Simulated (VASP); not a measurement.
OSZICAR of a VASP run on CsCl (relaxed from the rock salt structure, space group Fm-3m):

File OSZICAR:
```
       N       E                     dE             d eps       ncg     rms          rms(c)
DAV:   1     0.945835565837E+02    0.94584E+02   -0.54854E+03   384   0.888E+02
DAV:   2     0.110475069228E+01   -0.93479E+02   -0.88236E+02   620   0.168E+02
DAV:   3    -0.707289794230E+01   -0.81776E+01   -0.81573E+01   480   0.579E+01
DAV:   4    -0.717854196769E+01   -0.10564E+00   -0.10559E+00   476   0.821E+00
DAV:   5    -0.718024421144E+01   -0.17022E-02   -0.17022E-02   488   0.102E+00    0.228E+00
DAV:   6    -0.673099466581E+01    0.44925E+00   -0.79421E-01   448   0.434E+00    0.165E+00
DAV:   7    -0.668830118224E+01    0.42693E-01   -0.20152E-01   480   0.216E+00    0.981E-01
DAV:   8    -0.670325472307E+01   -0.14954E-01   -0.21473E-02   432   0.108E+00    0.195E-01
DAV:   9    -0.670998293126E+01   -0.67282E-02   -0.14766E-02   404   0.660E-01    0.170E-01
DAV:  10    -0.671001126676E+01   -0.28335E-04   -0.94674E-04   472   0.209E-01    0.202E-02
DAV:  11    -0.671006222854E+01   -0.50962E-04   -0.19115E-04   432   0.738E-02    0.917E-03
DAV:  12    -0.671010638934E+01   -0.44161E-04   -0.62576E-05   408   0.476E-02    0.625E-03
DAV:  13    -0.671010790052E+01   -0.15112E-05   -0.25914E-06   456   0.103E-02    0.179E-03
DAV:  14    -0.671010812192E+01   -0.22139E-06   -0.31436E-07   296   0.381E-03
   1 F= -.67101081E+01 E0= -.67101081E+01  d E =-.671011E+01
       N       E                     dE             d eps       ncg     rms          rms(c)
DAV:   1    -0.769433581494E+01   -0.98423E+00   -0.16612E+01   384   0.282E+01    0.514E+00
DAV:   2    -0.693885933075E+01    0.75548E+00   -0.13949E+00   384   0.702E+00    0.165E+00
DAV:   3    -0.681636356131E+01    0.12250E+00   -0.30915E-01   392   0.337E+00    0.958E-01
DAV:   4    -0.680553313502E+01    0.10830E-01   -0.33452E-02   412   0.114E+00    0.257E-01
DAV:   5    -0.680568390035E+01   -0.15077E-03   -0.14548E-03   412   0.263E-01    0.120E-01
DAV:   6    -0.680583758558E+01   -0.15369E-03   -0.15955E-04   396   0.100E-01    0.265E-02
DAV:   7    -0.680585765227E+01   -0.20067E-04   -0.19594E-05   436   0.301E-02    0.109E-02
DAV:   8    -0.680586137958E+01   -0.37273E-05   -0.60392E-06   392   0.184E-02    0.295E-03
DAV:   9    -0.680586235302E+01   -0.97344E-06   -0.12233E-06   376   0.698E-03
   2 F= -.68058624E+01 E0= -.68058624E+01  d E =-.957542E-01
       N       E                     dE             d eps       ncg     rms          rms(c)
DAV:   1    -0.840764894263E+01   -0.16018E+01   -0.29239E+01   384   0.381E+01    0.696E+00
DAV:   2    -0.711650835304E+01    0.12911E+01   -0.22633E+00   384   0.913E+00    0.223E+00
DAV:   3    -0.689218429100E+01    0.22432E+00   -0.57523E-01   400   0.469E+00    0.136E+00
DAV:   4    -0.687435213200E+01    0.17832E-01   -0.55726E-02   412   0.152E+00    0.360E-01
DAV:   5    -0.687451085156E+01   -0.15872E-03   -0.29991E-03   420   0.387E-01    0.163E-01
DAV:   6    -0.687470835847E+01   -0.19751E-03   -0.28892E-04   424   0.131E-01    0.381E-02
DAV:   7    -0.687473795849E+01   -0.29600E-04   -0.32041E-05   416   0.409E-02    0.153E-02
DAV:   8    -0.687474219119E+01   -0.42327E-05   -0.66378E-06   420   0.199E-02    0.406E-03
DAV:   9    -0.687474374007E+01   -0.15489E-05   -0.23857E-06   392   0.104E-02    0.178E-03
DAV:  10    -0.687474406607E+01   -0.32600E-06   -0.21071E-07   312   0.326E-03
   3 F= -.68747441E+01 E0= -.68747441E+01  d E =-.164636E+00
       N       E                     dE             d eps       ncg     rms          rms(c)
DAV:   1    -0.703752282309E+01   -0.16278E+00   -0.30520E+00   384   0.120E+01    0.214E+00
DAV:   2    -0.690343322181E+01    0.13409E+00   -0.23432E-01   384   0.297E+00    0.709E-01
DAV:   3    -0.687913847991E+01    0.24295E-01   -0.63042E-02   396   0.154E+00    0.394E-01
DAV:   4    -0.687757752742E+01    0.15610E-02   -0.53083E-03   428   0.476E-01    0.108E-01
DAV:   5    -0.687760895534E+01   -0.31428E-04   -0.29052E-04   416   0.121E-01    0.509E-02
DAV:   6    -0.687763416953E+01   -0.25214E-04   -0.25411E-05   408   0.399E-02    0.117E-02
DAV:   7    -0.687763831783E+01   -0.41483E-05   -0.33338E-06   420   0.132E-02    0.454E-03
DAV:   8    -0.687763809337E+01    0.22446E-06   -0.94414E-07   308   0.767E-03
   4 F= -.68776381E+01 E0= -.68776381E+01  d E =-.167530E+00
       N       E                     dE             d eps       ncg     rms          rms(c)
DAV:   1    -0.688840704248E+01   -0.10769E-01   -0.19754E-01   384   0.300E+00    0.533E-01
DAV:   2    -0.687970379685E+01    0.87032E-02   -0.15314E-02   384   0.760E-01    0.179E-01
DAV:   3    -0.687810505250E+01    0.15987E-02   -0.41488E-03   392   0.393E-01    0.987E-02
DAV:   4    -0.687799545495E+01    0.10960E-03   -0.34307E-04   428   0.121E-01    0.266E-02
DAV:   5    -0.687799429336E+01    0.11616E-05   -0.21585E-05   400   0.318E-02    0.132E-02
DAV:   6    -0.687799387076E+01    0.42261E-06   -0.14851E-06   292   0.101E-02
   5 F= -.68779939E+01 E0= -.68779939E+01  d E =-.167886E+00
```

### Question
Which electronic solver shows in the log?

### Answer
It is blocked Davidson (ALGO = Normal, or the opening steps of other solvers). The INCAR had ALGO = Normal.

### Question
Can the final energy be trusted as converged?

### Answer
The run converged. It stopped with EDIFF = 1E-6, NELM = 100, NSW = 60 and EDIFFG = -0.01 after 5 ionic steps (PBEsol GGA, plane waves, VASP's PBE PAW potentials (set 64)). Energy and stress use the plane-wave basis of the starting cell.

The structure was generated: CsCl was put into the rock salt type (Fm-3m), which need not be its known phase. This run relaxes it. Symmetry was kept, so distortions that lower it aren't found.
